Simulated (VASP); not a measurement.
# ZnBr2 (R3m) in VASP: further runs

The runs below take ZnBr2 through single point, with PBE.

All numbers are computed with VASP 6.6.1; they aren't measurements. Logs are shortened: lines on timing, memory, paths and dates and some standing lists are left out, and cuts for length are marked.

### 1 The structure

The structure is trigonal, space group R3m (No. 160). The conventional cell has a = 3.628 Å, b = 3.628 Å, c = 19.642 Å, α = 90.00°, β = 90.00°, γ = 120.00°. Around Zn (site symmetry 3m) lie 6 Br at 2.66 Å. Around Br (site symmetry 3m) lie 3 Zn at 2.66 Å. Br (site symmetry 3m) is surrounded by 3 Zn at 2.66 Å.

The cell was built by a generator and needn't be a form met in nature.

### 2 Single point, PBE

Contents of INCAR:

```
  ALGO = Fast
  EDIFF = 1E-6
  ENCUT = 520
  GGA = PE
  ISIF = 2
  ISMEAR = -1
  LASPH = True
  LCHARG = False
  LREAL = False
  LWAVE = False
  NBANDS = 20
  NELM = 100
  PREC = Accurate
  SIGMA = 0.02
```

Contents of KPOINTS:

```
k-points
0
Gamma
  8 8 8
```

Contents of POSCAR:

```
ZnBr2
1.0
    1.8140475639      1.0473408494      6.5474462425
   -1.8140475639      1.0473408494      6.5474462425
    0.0000000000     -2.0946816987      6.5474462425
Zn Br
1 2
Direct
    0.0000027672      0.0000027672      0.0000027672
    0.4164380185      0.4164380185      0.4164380185
    0.2502258810      0.2502258810      0.2502258810
```

Potentials or basis: VASP PAW PBE potentials, release 64 (Zn, Br).

The run is started by

```bash
cat potpaw_PBE.64/Zn/POTCAR potpaw_PBE.64/Br/POTCAR > POTCAR
mpirun -np 1 vasp_std > vasp.out
```

OUTCAR:

```text
EDIFF = 1E-6
   ENCUT = 520
   GGA = PE
   ISIF = 2
   ISMEAR = -1
   LASPH = True
   LREAL = False
   NELM = 100
   PREC = Accurate

 ion  position               nearest neighbor table
   1  0.000  0.000  0.000-   2 2.66   2 2.66   2 2.66   3 2.66   3 2.66   3 2.66
   2  0.416  0.416  0.416-   1 2.66   1 2.66   1 2.66
   3  0.250  0.250  0.250-   1 2.66   1 2.66   1 2.66

  LATTYP: Found a trigonal (rhomboedric) cell.
 ALAT       =     6.8743540582
 COS(alpha) =     0.8607280864

  Lattice vectors:

 A1 = (   1.8140475639,   1.0473408494,   6.5474462425)
 A2 = (  -1.8140475639,   1.0473408494,   6.5474462425)
 A3 = (   0.0000000000,  -2.0946816987,   6.5474462425)

Analysis of symmetry for initial positions (statically):
=====================================================================
 Subroutine PRICEL returns:
 Original cell was already a primitive cell.

 Routine SETGRP: Setting up the symmetry group for a
 trigonal (rhombohedral) supercell.

 Subroutine GETGRP returns: Found  6 space group operations
 (whereof  6 operations were pure point group operations)
 out of a pool of 12 trial point group operations.

The static configuration has the point symmetry C_3v.

Analysis of symmetry for dynamics (positions and initial velocities):
=====================================================================
 Subroutine PRICEL returns:
 Original cell was already a primitive cell.

 Routine SETGRP: Setting up the symmetry group for a
 trigonal (rhombohedral) supercell.

 Subroutine GETGRP returns: Found  6 space group operations
 (whereof  6 operations were pure point group operations)
 out of a pool of 12 trial point group operations.

The dynamic configuration has the point symmetry C_3v.

 Subroutine INISYM returns: Found  6 space group operations
 (whereof  6 operations are pure point group operations),
 and found     1 'primitive' translations

----------------------------------------------------------------------------------------

                                     Primitive cell

  volume of cell :      74.6380

  direct lattice vectors                    reciprocal lattice vectors
     1.814047564  1.047340849  6.547446243     0.275626731  0.159133167  0.050910435
    -1.814047564  1.047340849  6.547446243    -0.275626731  0.159133167  0.050910435
     0.000000000 -2.094681699  6.547446243     0.000000000 -0.318266335  0.050910435

  length of vectors
     6.874354058  6.874354058  6.874354058     0.322312476  0.322312476  0.322312476

  position of ions in fractional coordinates (direct lattice)
     0.000002767  0.000002767  0.000002767
     0.416438019  0.416438019  0.416438019
     0.250225881  0.250225881  0.250225881

  ion indices of the primitive-cell ions
   primitive index   ion index
                 1           1
                 2           2
                 3           3

----------------------------------------------------------------------------------------

 KPOINTS: k-points

Automatic generation of k-mesh.
 Grid dimensions read from file:
 generate k-points for:    8    8    8

 Generating k-lattice:

  Cartesian coordinates                     Fractional coordinates (reciprocal lattice)
     0.034453341  0.019891646  0.006363804     0.125000000  0.000000000  0.000000000
    -0.034453341  0.019891646  0.006363804     0.000000000  0.125000000  0.000000000
     0.000000000 -0.039783292  0.006363804     0.000000000  0.000000000  0.125000000

  Length of vectors
     0.040289059  0.040289059  0.040289059

  Shift w.r.t. Gamma in fractional coordinates (k-lattice)
     0.000000000  0.000000000  0.000000000

 Subroutine IBZKPT returns following result:
 ===========================================

 Found     65 irreducible k-points:

 Following reciprocal coordinates:
            Coordinates               Weight
  0.000000  0.000000  0.000000      1.000000
  0.125000  0.000000  0.000000      6.000000
  0.250000  0.000000  0.000000      6.000000
  0.375000  0.000000 -0.000000      6.000000
  0.500000  0.000000  0.000000      3.000000
  0.125000  0.125000  0.000000      6.000000
[... 16 lines left out ...]
  0.250000  0.125000  0.125000      6.000000
  0.375000  0.125000  0.125000      6.000000
 [... further k-points ...]
   k-points           NKPTS =     65   k-points in BZ     NKDIM =     65   number of bands    NBANDS=     20
   number of dos      NEDOS =    301   number of ions     NIONS =      3
   total plane-waves  NPLWV = 157464
   dimension x,y,z NGX =    54 NGY =   54 NGZ =   54
   dimension x,y,z NGXF=   108 NGYF=  108 NGZF=  108
   ions per type =               1   2
   NGX,Y,Z   is equivalent  to a cutoff of  13.06, 13.06, 13.06 a.u.
   NGXF,Y,Z  is equivalent  to a cutoff of  26.12, 26.12, 26.12 a.u.
 SYSTEM =  unknown system
   PREC   = accura    normal or accurate (medium, high low for compatibility)
   ISTART =      0    job   : 0-new  1-cont  2-samecut
   ICHARG =      2    charge: 1-file 2-atom 10-const
   ISPIN  =      1    spin polarized calculation?
   LNONCOLLINEAR =      F non collinear calculations
   LSORBIT =      F    spin-orbit coupling
   LASPH  =      T    aspherical Exc in radial PAW
   ENCUT  =  520.0 eV  38.22 Ry    6.18 a.u.  12.78 12.78 12.78*2*pi/ulx,y,z
   NELM   =    100;   NELMIN=  2; NELMDL= -5     # of ELM steps
   EDIFF  = 0.1E-05   stopping-criterion for ELM
   LREAL  =      F    real-space projection
   EDIFFG = 0.1E-04   stopping-criterion for IOM
   NSW    =      0    number of steps for IOM
   IBRION =     -1    ionic relax: 0-MD 1-quasi-New 2-CG
   NFREE  =      0    steps in history (QN), initial steepest desc. (CG)
   ISIF   =      2    stress and relaxation
   ISYM   =      2    0-nonsym 1-usesym 2-fastsym
   POTIM  = 0.5000    time-step for ionic-motion
   TEBEG  =    0.0;   TEEND  =   0.0 temperature during run
   PSTRESS=    0.0 pullay stress
   NELECT =      26.0000    total number of electrons
   NUPDOWN=      -1.0000    fix difference up-down
   EMIN   =  10.00;   EMAX   =-10.00  energy-range for DOS
   EFERMI =   0.00;   METHOD = LEGACY
   ISMEAR =    -1;   SIGMA  =   0.02  broadening in eV -4-tet -1-fermi 0-gaus
   EFERMI_NEDOS =   21; number of points for ismear=-14 and -15
   IALGO  =     68    algorithm
   IMIX   =      4    mixing-type and parameters
     AMIX     =   0.40;   BMIX     =  1.00
     AMIX_MAG =   1.60;   BMIX_MAG =  1.00
  volume/ion in A,a.u.               =      24.88       167.89
  Fermi-wavevector in a.u.,A,eV,Ry     =   1.151894  2.176765 18.053034  1.326861
  Thomas-Fermi vector in A             =   2.288549
   LORBIT       =      0    0 simple, 1 ext, 2 COOP (PROOUT), +10 PAW based schemes
   GGA     = PE    functional components
   LHFCALC =     F    Hartree Fock is set to
   AEXX    =    0.0000 exact exchange contribution
   IVDW    =     0    specifies the selected vdW correction
   LEPSILON=     F    determine dielectric tensor
   LRPA    =     F    only Hartree local field effects (RPA)
 non-spin polarized calculation
 RMM-DIIS sequential band-by-band and
  energy-cutoff  :      520.00
  volume of cell :       74.64
 maximum number of plane-waves:      2028
 NGX is ok and might be reduce to    54
   NGX = 25   NGY = 25   NGZ = 25

 number of electron      25.9999996 magnetization

 Free energy of the ion-electron system (eV)
  ---------------------------------------------------
  ext. energy  EPLUGINS =         0.00000000
  ---------------------------------------------------
  free energy    TOTEN  =        -6.28734050 eV

  energy without entropy =       -6.28734050  energy(sigma->0) =       -6.28734050

 E-fermi :   1.2802     XC(G=0):  -9.0698

 val. band max:        0.8650522078   @ k =   0.5000   0.5000   0.5000
 cond. band min:       3.1677700130   @ k =   0.0000   0.0000   0.0000
 fundamental gap:      2.3027178053
 Fermi energy:         1.2802421275

 k-point     1 :       0.0000    0.0000    0.0000
  band No.  band energies     occupation
      1     -13.8483      2.00000
      2     -13.0787      2.00000
      3      -5.2193      2.00000
      4      -5.1093      2.00000
      5      -5.1093      2.00000
      6      -4.9840      2.00000
[... 12 lines left out ...]
     19      10.9178      0.00000
     20      12.3362      0.00000

 k-point     2 :       0.1250    0.0000    0.0000
  band No.  band energies     occupation
      1     -13.7516      2.00000
      2     -13.0136      2.00000
      3      -5.1968      2.00000
      4      -5.0843      2.00000
      5      -5.0815      2.00000
      6      -4.9977      2.00000
[... 12 lines left out ...]
     19      10.6028      0.00000
     20      11.5409      0.00000

 k-point     3 :       0.2500    0.0000    0.0000
  band No.  band energies     occupation
      1     -13.5019      2.00000
      2     -12.8493      2.00000
      3      -5.2105      2.00000
      4      -5.0310      2.00000
      5      -5.0114      2.00000
      6      -4.9957      2.00000
[... 12 lines left out ...]
     19      11.2542      0.00000
     20      11.3997      0.00000

 k-point     4 :       0.3750    0.0000   -0.0000
  band No.  band energies     occupation
      1     -13.2233      2.00000
      2     -12.6740      2.00000
      3      -5.2164      2.00000
      4      -5.0648      2.00000
      5      -5.0031      2.00000
      6      -4.9361      2.00000
[... 12 lines left out ...]
     19      11.2142      0.00000
     20      12.3898      0.00000

 k-point     5 :       0.5000    0.0000    0.0000
  band No.  band energies     occupation
      1     -13.0971      2.00000
      2     -12.5981      2.00000
      3      -5.1913      2.00000
      4      -5.0790      2.00000
      5      -5.0083      2.00000
      6      -4.9637      2.00000
[... 12 lines left out ...]
     19      11.7836      0.00000
     20      11.8954      0.00000

 k-point     6 :       0.1250    0.1250    0.0000
  band No.  band energies     occupation
      1     -13.7462      2.00000
      2     -13.0210      2.00000
      3      -5.1936      2.00000
      4      -5.0836      2.00000
      5      -5.0817      2.00000
      6      -4.9975      2.00000
[... 12 lines left out ...]
     19      10.7082      0.00000
     20      11.5318      0.00000

 k-point     7 :       0.2500    0.1250   -0.0000
  band No.  band energies     occupation
      1     -13.5680      2.00000
      2     -12.9118      2.00000
      3      -5.1908      2.00000
      4      -5.0589      2.00000
      5      -5.0317      2.00000
      6      -4.9923      2.00000
[... 12 lines left out ...]
     19      10.8602      0.00000
     20      11.2481      0.00000
[... 277 lines left out ...]
 k-point    20 :      -0.3750    0.3750    0.0000
  band No.  band energies     occupation
      1     -12.9841      2.00000
      2     -12.5799      2.00000
      3      -5.2151      2.00000
      4      -5.0525      2.00000
      5      -4.9682      2.00000
      6      -4.9316      2.00000
[... 12 lines left out ...]
     19      11.1652      0.00000
     20      11.6780      0.00000

 k-point    21 :       0.5000    0.5000    0.0000
  band No.  band energies     occupation
      1     -13.0484      2.00000
      2     -12.6570      2.00000
      3      -5.1743      2.00000
      4      -5.0763      2.00000
      5      -5.0214      2.00000
      6      -4.9563      2.00000
[... 12 lines left out ...]
     19      10.4972      0.00000
     20      12.8779      0.00000

 k-point    22 :       0.1250    0.1250    0.1250
  band No.  band energies     occupation
      1     -13.8321      2.00000
      2     -13.1012      2.00000
      3      -5.2052      2.00000
      4      -5.1094      2.00000
      5      -5.1094      2.00000
      6      -4.9839      2.00000
[... 12 lines left out ...]
     19      10.8656      0.00000
     20      12.3994      0.00000

 k-point    23 :       0.2500    0.1250    0.1250
  band No.  band energies     occupation
      1     -13.7264      2.00000
      2     -13.0480      2.00000
      3      -5.1825      2.00000
      4      -5.0818      2.00000
      5      -5.0815      2.00000
      6      -4.9977      2.00000
[... 12 lines left out ...]
     19      10.4100      0.00000
     20      11.5075      0.00000

 k-point    24 :       0.3750    0.1250    0.1250
  band No.  band energies     occupation
      1     -13.4734      2.00000
      2     -12.8865      2.00000
      3      -5.1998      2.00000
      4      -5.0311      2.00000
      5      -5.0114      2.00000
      6      -5.0025      2.00000
[... 12 lines left out ...]
     19      11.0372      0.00000
     20      11.4692      0.00000

 [... further k-points ...]
[... 5 lines left out ...]
  --------------------------------------------------------------------------------------
  -------------------------------------------------------------------------------------
  Total        1.1916371      1.1916371      1.2340362      0.0000000      0.0000000      0.0000000
  in kB       25.5796566     25.5796566     26.4897937      0.0000000      0.0000000      0.0000000
  external PRESSURE =      25.8830356 kB  Pullay stress =       0.0000000 kB

 VOLUME and BASIS-vectors are now :
 -----------------------------------------------------------------------------
  energy-cutoff  :      520.00
  volume of cell :       74.64
      direct lattice vectors                 reciprocal lattice vectors
     1.814047564  1.047340849  6.547446243     0.275626731  0.159133167  0.050910435
    -1.814047564  1.047340849  6.547446243    -0.275626731  0.159133167  0.050910435
     0.000000000 -2.094681699  6.547446243     0.000000000 -0.318266335  0.050910435

 POSITION                                       TOTAL-FORCE (eV/Angst)
 -----------------------------------------------------------------------------------
      0.00000      0.00000      0.00005         0.000000     -0.000000     -0.000395
      0.00000      0.00000      8.17982         0.000000      0.000000      0.123304
      0.00000      0.00000      4.91502         0.000000     -0.000000     -0.122910
 -----------------------------------------------------------------------------------
    total drift:                               -0.000000      0.000000     -0.000104

  FREE ENERGIE OF THE ION-ELECTRON SYSTEM (eV)
  ---------------------------------------------------
  free  energy   TOTEN  =        -6.2873404974 eV

  energy  without entropy=       -6.2873404974  energy(sigma->0) =       -6.28734050
```

Wall time 5.4 min (1 thread of Intel Xeon Platinum 8259CL at 2.50GHz (Skylake/Cascade Lake), shared host); peak memory 0.44 GiB.

Results:

```yaml
Free_energy: -6.2873 eV
Pressure: 2.6 GPa
Largest_force: 0.123 eV/Å
Band_gap_on_the_k_mesh: 2.30 eV, indirect (least direct gap 2.40 eV)
```

Forces on the atoms (eV/Å):
```
Zn   0.000  0.000  0.000
Br   0.000  0.000  0.123
Br   0.000  0.000 -0.123
```

(Continued in part 2 of 2.)
